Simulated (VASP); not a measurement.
A convergence study with VASP on CuZn (CsCl type): one setting is varied, all else stays as given below, so the limit is that of these other settings. Each run relaxes cell and ions from the cell shown. The basis is that of the starting cell, so low cut-offs carry a Pulay error.

```xyz
2
Lattice="2.9500 0.0000 0.0000 0.0000 2.9500 0.0000 0.0000 0.0000 2.9500" Properties=species:S:1:pos:R:3 pbc="T T T"
Zn     1.4750     1.4750     1.4750
Cu     0.0000     0.0000     0.0000
```

These are PBE GGA, VASP's PBE PAW potentials (set 64) (plane waves; VASP 6.6.1) values and carry that method's errors. The tightest run used: 700 eV cut-off, 10×10×10 Γ-centred mesh, first-order Methfessel-Paxton smearing of 0.10 eV, potentials Zn Cu.

```tsv
setting	relaxed volume (Å³/atom)	E (eV/atom)	plane waves
ENCUT = 250	11.860	-2.5027	251
ENCUT = 300	12.899	-2.5021	320
ENCUT = 350	13.051	-2.5066	402
```

**Question.** These are the cheaper rows. Estimate the results at ENCUT = 700, and how far the last row shown lies from them.

**Answer.** 
```
quantity                  tightest run  last row shown is off by
------------------------  ------------  ------------------------
relaxed volume (Å³/atom)        13.074                    -0.024
E (eV/atom)                    -2.5036                   -0.0030
```

Left out are rungs that failed or repeat a setting and relaxations that didn't move; long series are thinned to 24 rows.

The compound is CuZn in the CsCl type structure. The electron count is odd and the run is not spin-polarised, which forces a metal.
